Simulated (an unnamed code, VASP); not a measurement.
# Cross-check of MoS2 between VASP and the unnamed code, part 3 of 3

Aim: how closely do two programs agree when they are given the same cell, functional and k mesh? The cell is taken from a series of runs on this material, whose earlier steps may have relaxed, scaled, displaced or heated it; both programs get it as it stands.

VASP 6.6.1 and the unnamed code.

So far: VASP: zone-centre phonons, PBEsol, pair 1; the unnamed code: zone-centre phonons, PBEsol, pair 1; Side by side; VASP: zone-centre phonons, PBEsol, pair 2; the unnamed code: zone-centre phonons, PBEsol, pair 2; Differences.

**8. VASP: zone-centre phonons, PBEsol, pair 3**

Level of this step: PBEsol, no spin polarisation; plane waves and PAW (Mo_sv, S) (VASP).

Second derivatives magnify differences that forces hide, and they need a tight electronic threshold.

Contents of INCAR:

```
SYSTEM = MoS2
PREC = Accurate
ENCUT = 500
EDIFF = 1E-08
NELM = 120
ISMEAR = 0
SIGMA = 0.01
LREAL = .FALSE.
ALGO = Normal
GGA = PS
NBANDS = 19
LASPH = .TRUE.
LORBIT = 11
LWAVE = .FALSE.
LCHARG = .FALSE.
ISIF = 2
IBRION = 8
GGA_COMPAT = .FALSE.
EFERMI = MIDGAP
NELMDL = -8
KPAR = 2
```

Contents of POSCAR:

```
MoS2
1.0
    3.2976300672      0.0000000000      0.0000000000
   -1.6488150336      2.7198394387      0.0000000000
    0.0000000000      0.0000000000     30.0000000000
Mo S
1 2
Direct
    0.3313277273      0.6626554546      0.3333333333
    0.6676694697      0.3353389394      0.3843885601
    0.6676694697      0.3353389394      0.2822781064
```

Contents of KPOINTS:

```
Automatic mesh
0
Gamma
12 12 1
0 0 0
```

PAW data sets: Mo_sv and S (PBE family, release 64).

Launch:

```sh
> mpirun -np 2 vasp_std
```

Numbers of over 12 decimals in the logs are rounded to 6 here.

What it wrote:

```text
[... set-up lines as in an earlier step ...]
 entering main loop
       N       E                     dE             d eps       ncg     rms          rms(c)
DAV:   1     0.146854113229E+03    0.14685E+03   -0.12629E+04  2322   0.993E+02
DAV:   2    -0.112036285616E+02   -0.15806E+03   -0.15404E+03  2288   0.212E+02
DAV:   3    -0.247302618545E+02   -0.13527E+02   -0.13470E+02  2249   0.570E+01
DAV:   4    -0.248963447030E+02   -0.16608E+00   -0.16551E+00  2129   0.716E+00
[...]
DAV:  28    -0.233427589871E+02   -0.67124E-07    0.53302E-10  1245   0.505E-05    0.412E-05
DAV:  29    -0.233427590076E+02   -0.20493E-07    0.68459E-10  1138   0.364E-05    0.159E-05
DAV:  30    -0.233427590123E+02   -0.46839E-08    0.73843E-10  1042   0.195E-05
   1 F= -.23342759E+02 E0= -.23342759E+02  d E =0.000000E+00
 Linear response reoptimize wavefunctions to high precision
DAV:   1    -0.233427590137E+02   -0.14643E-08    0.76170E-10  1200   0.112E-05
DAV:   2    -0.233427590137E+02    0.34561E-10    0.77680E-10  1129   0.386E-06
 Linear response DOF=           6
 Linear response progress:
[...]
RMM:  12    -0.917913934912E-01   -0.88768E-07   -0.16544E-07  3008   0.818E-05    0.445E-06
RMM:  13    -0.917913710895E-01    0.22402E-07   -0.97990E-09  2973   0.780E-05    0.213E-06
RMM:  14    -0.917913799980E-01   -0.89085E-08   -0.94829E-09  2802   0.732E-05    0.159E-06
 first order change of Fermi-energy   0.25339E-01
 force on displaced ion       2 direction 2 :  -0.000  -9.762  -0.747
 Linear response progress:
  Degree of freedom:   6/  6
       N       E                     dE             d eps       ncg     rms          rms(c)
RMM:   1    -0.171091333234E+00   -0.17109E+00   -0.11670E-01  4095   0.185E+00
RMM:   2    -0.154287793096E+00    0.16804E-01   -0.14576E-02  2761   0.599E-01    0.335E-01
RMM:   3    -0.154371332579E+00   -0.83539E-04   -0.11508E-03  2626   0.180E-01    0.245E-01
RMM:   4    -0.154539770525E+00   -0.16844E-03   -0.38888E-04  2566   0.113E-01    0.550E-02
[...]
RMM:  16    -0.154534503704E+00   -0.28325E-07   -0.15893E-08  3128   0.997E-05    0.577E-06
RMM:  17    -0.154534530740E+00   -0.27036E-07   -0.50889E-09  3131   0.900E-05    0.447E-06
RMM:  18    -0.154534530285E+00    0.45487E-09    0.36229E-08  3108   0.828E-05    0.209E-06
 first order change of Fermi-energy   0.23361E+00
 force on displaced ion       2 direction 3 :   0.000  -0.747 -17.003
 Linear response finished
```

From OUTCAR (step 8):

```text
  Total       -3.2650472     -0.9577790     -0.0192390      0.0000000      0.0000000      0.0000000
  in kB      -19.4416713     -5.7030796     -0.1145582      0.0000000      0.0000000      0.0000000
  external PRESSURE =      -8.4197697 kB  Pullay stress =       0.0000000 kB

 POSITION                                       TOTAL-FORCE (eV/Angst)
 -----------------------------------------------------------------------------------
      0.00000      1.80232     10.00000         0.000000      0.001156      0.000000
      1.64882      0.91207     11.53166        -0.000000     -0.000578      0.001318
      1.64882      0.91207      8.46834        -0.000000     -0.000578     -0.001318
 -----------------------------------------------------------------------------------
    total drift:                               -0.000000      0.000238      0.000036

[... 1 part as in an earlier step ...]

[... 1 further part left out ...]
```

**9. The unnamed code: zone-centre phonons, PBEsol, pair 3**

The same cell, functional and mesh now go to the unnamed code, which takes its cutoff from its data sets.

The cell is taken from a series of runs on this material, whose earlier steps may have relaxed, scaled, displaced or heated it; both programs get it as it stands.

Contents of input.yaml:

```yaml
crystal:
  lattice:
    - [3.2976300672, 0.0, 0.0]
    - [-1.6488150336, 2.7198394387, 0.0]
    - [0.0, 0.0, 30.0]
  atoms:
    - { symbol: Mo, position: [0.3313277273, 0.6626554546, 0.3333333333] }
    - { symbol: S, position: [0.6676694697, 0.3353389394, 0.3843885602] }
    - { symbol: S, position: [0.6676694697, 0.3353389394, 0.2822781065] }
  periodic: [true, true, false]
kpoints:
  mp_grid: { grid: [12, 12, 1] }
hamiltonian:
  xc: pbesol
  pseudopotentials: { kind: paw, paw: { folder: soft_1 }, xc_functional: pbe }
scf:
  occupations: { method: fixed }
output:
  eigenvalues: true
phonons:
  method: dfpt
```

Launch:

```sh
> dft run input.yaml --threads 4 --pin off --max-ram 16384MiB --backend cpu --events-out ev --progress --plain --runs-dir out
```

What it wrote:

```text
[...]
Crystal: 3 atoms, lattice volume = 269.071 Å³
Basis set: ecut = 420 eV, 5297 PW (Γ), exchange–correlation on 48×48×432 points (8 copies of the dense FFT grid, shifted against one another)
Bands: 17, of which v1, the nominal top of the filled ones, is band 13 counted from 1 (12 counted from 0)
Symmetry: 4 space group operations
k-points: 43 of 144 (irreducible under 2 space group operations, time reversal used)
[...]
k-point 2: bands = [... 9 lower, -8.6295, -8.4085, -6.9621, -6.1462, -3.6107, -3.5125, -3.4898, -2.7908]
  k-point 42: bands = [... 9 lower, -9.0947, -9.0714, -7.5925, -6.4713, -4.1011, -3.4203, -2.8023, -1.4849]
[...]
ASR residual: 3.809e-4 → 0.000e0 eV/Å²; symmetrization residual: 3.877e-6 eV/Å²
  ASR residual per site (eV/Å²): 3.81e-4 6.12e-5 6.12e-5
  Γ frequencies (cm⁻¹): 0.00 0.00 0.00 275.30 280.53 367.11 376.64 406.05 460.12
[...]
[key lines of the parts left out:]
SCF converged after 10 iterations
Free energy (F): -6670.091544 eV
Fermi energy:    -5.850664 eV
```

The job ended after 26 s (4 threads of Intel Xeon Platinum 8488C (Sapphire Rapids), shared host; peak memory 1.1 GiB).

**10. Side by side**

The two programs side by side:

| quantity | unnamed code | VASP | difference |
| --- | --- | --- | --- |
| optical mode 1 (cm⁻¹) | 275.3 | 275.1 | +0.08 % |
| optical mode 2 (cm⁻¹) | 280.5 | 280.1 | +0.14 % |
| optical mode 3 (cm⁻¹) | 367.1 | 367.0 | +0.02 % |
| optical mode 4 (cm⁻¹) | 376.6 | 376.4 | +0.07 % |
| optical mode 5 (cm⁻¹) | 406.1 | 405.6 | +0.12 % |
| optical mode 6 (cm⁻¹) | 460.1 | 460.1 | +0.01 % |

Modes are paired by rising frequency, not by their patterns, so a pair may set unlike modes beside each other; they are those without the splitting of longitudinal modes. Where the cell holds vacuum, a pressure given here is an average over it and none of the material.

**11. Outcome**

- r.m.s. difference of the optical zone-centre modes, each program's sorted by frequency (zone-centre phonons, PBEsol, pair 1): 0.24 cm⁻¹
- r.m.s. difference of the optical zone-centre modes, each program's sorted by frequency (zone-centre phonons, PBEsol, pair 2): 0.26 cm⁻¹
- r.m.s. difference of the optical zone-centre modes, each program's sorted by frequency (zone-centre phonons, PBEsol, pair 3): 0.29 cm⁻¹

In words: The r.m.s. difference of the optical zone-centre modes, each program's sorted by frequency is 0.24 cm⁻¹ (zone-centre phonons, PBEsol, pair 1). Such differences can come from data sets, numerical settings and the points named under the comparisons, not from the functional's error against experiment.

[Lines on the potential files, build, host, timing and source positions are cut from VASP's logs without a mark.]

[Logs are printed without paths, hosts, clocks, repeated set-up lines and the standing remarks that a program may print on its own settings, such as how far it seeks lower states.]

[Hosts, paths, dates, database ids (printed as entryN), source tags and the programs' standing remarks are cut or masked in the printed files.]

[VASP runs that did not converge can be left out without a line of their own.]
